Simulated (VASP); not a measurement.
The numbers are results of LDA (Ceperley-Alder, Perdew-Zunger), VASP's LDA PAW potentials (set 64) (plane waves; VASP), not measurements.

VASP ran on this input.

File POSCAR:
```
Ag
1
    0.0000000000     1.9992001888     1.9992001888
    1.9992001888     0.0000000000     1.9992001888
    1.9992001888     1.9992001888     0.0000000000
Ag
1
Direct
  0.0000000000   0.0000000000   0.0000000000
```

**KPOINTS**
```
k-points along high-symmetry lines
15
Line-mode
Reciprocal
  0.000000   0.000000   0.000000 ! GAMMA
  0.500000   0.000000   0.500000 ! X

  0.500000   0.000000   0.500000 ! X
  0.625000   0.250000   0.625000 ! U

  0.375000   0.375000   0.750000 ! K
  0.000000   0.000000   0.000000 ! GAMMA

  0.000000   0.000000   0.000000 ! GAMMA
  0.500000   0.500000   0.500000 ! L

  0.500000   0.500000   0.500000 ! L
  0.500000   0.250000   0.750000 ! W

  0.500000   0.250000   0.750000 ! W
  0.500000   0.000000   0.500000 ! X
```

**INCAR**
```
ALGO = Normal
EDIFF = 1E-7
ENCUT = 400
ICHARG = 11
ISMEAR = 0
LASPH = T
LCHARG = F
LMAXMIX = 4
LORBIT = 11
LREAL = F
LWAVE = F
NELM = 100
PREC = Accurate
SIGMA = 0.05
SYSTEM = Ag
```

POTCAR, in this order: Ag (LDA.64 set). Program: vasp_std. Read from the step before: CHGCAR.

The resulting files:

**OSZICAR**
```
       N       E                     dE             d eps       ncg     rms          rms(c)
DAV:   1     0.346738533605E+02    0.34674E+02   -0.50480E+03  1804   0.885E+02
DAV:   2    -0.400599684359E+01   -0.38680E+02   -0.36530E+02  1686   0.184E+02
DAV:   3    -0.427943801439E+01   -0.27344E+00   -0.27337E+00  1904   0.180E+01
DAV:   4    -0.427995561819E+01   -0.51760E-03   -0.51760E-03  1821   0.731E-01
DAV:   5    -0.427995902918E+01   -0.34110E-05   -0.34105E-05  1866   0.534E-02
DAV:   6    -0.427995906285E+01   -0.33664E-07   -0.34102E-07  1872   0.444E-03
   1 F= -.42799591E+01 E0= -.42797618E+01  d E =-.394616E-03
```

OUTCAR:
```
 val. band max:       10.2207564643   @ k =   0.4643   0.0000   0.4643

 cond. band min:      10.2887887171   @ k =   0.5000   0.4107   0.5893



 k-point     1 :       0.0000    0.0000    0.0000
  band No.  band energies     occupation
      1       0.7741      2.00000
      2       4.0708      2.00000
      3       4.0708      2.00000
      4       4.0708      2.00000
      5       5.2523      2.00000
      6       5.2523      2.00000
      7      25.2328      0.00000
      8      29.1255      0.00000
      9      29.1255      0.00000

 k-point     2 :       0.0357    0.0000    0.0357
  band No.  band energies     occupation
      1       0.8306      2.00000
      2       4.0464      2.00000
      3       4.0924      2.00000
      4       4.0924      2.00000
      5       5.2276      2.00000
      6       5.2625      2.00000
      7      25.2655      0.00000
      8      28.8942      0.00000
      9      29.0198      0.00000

 k-point     3 :       0.0714    0.0000    0.0714
  band No.  band energies     occupation
      1       0.9981      2.00000
      2       3.9749      2.00000
      3       4.1572      2.00000
      4       4.1572      2.00000
      5       5.1566      2.00000
      6       5.2927      2.00000
      7      25.3601      0.00000
      8      28.3441      0.00000
      9      28.6851      0.00000

 k-point     4 :       0.1071    0.0000    0.1071
  band No.  band energies     occupation
      1       1.2691      2.00000
      2       3.8621      2.00000
      3       4.2643      2.00000
      4       4.2643      2.00000
      5       5.0509      2.00000
      6       5.3418      2.00000
      7      25.5075      0.00000
      8      27.7109      0.00000
      9      28.0996      0.00000

 k-point     5 :       0.1429    0.0000    0.1429
  band No.  band energies     occupation
      1       1.6274      2.00000
      2       3.7153      2.00000
      3       4.4112      2.00000
      4       4.4112      2.00000
...
```

The density is held fixed in this step, so its total energy and stress have no physical meaning. Silver is a metal: the space between "val. band max" and "cond. band min" is no band gap, but comes from the finite set of k-points. The occupations are filled over the points of the path alone, so the Fermi level has to be taken from the self-consistent run on a full mesh.

The structure comes from a computed database's Ag entry (Fm-3m); how it stands against other phases isn't given here. It was relaxed first, which changed the volume by -8 %.
